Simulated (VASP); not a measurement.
Energy against volume of NbN (rock salt). These are PBE GGA, VASP's PBE PAW potentials (set 64) (plane waves; VASP) values and carry that method's errors. Run with 520 eV cut-off, 14×14×14 Γ-centred mesh, first-order Methfessel-Paxton smearing of 0.10 eV, potentials Nb_sv N.

```tsv
V (Å³/atom)	E (eV/atom)
10.459	-10.25591
10.783	-10.26633
11.106	-10.25800
11.429	-10.23375
```

Q: Fit these four points and predict the energy of the run at 10.136 Å³/atom.

A: A cubic in V^(−2/3), the third-order Birch-Murnaghan form, passes through the four points with V0 = 10.79 Å³/atom and B0 = 308 GPa, and gives -10.2235 eV/atom there. The run gave -10.2235 eV/atom, -0.0 meV/atom from the fit; all five points give B0 = 307 GPa.

The compound is NbN in the rock salt structure, the cubic δ form, which competes with hexagonal ones. It was relaxed first.
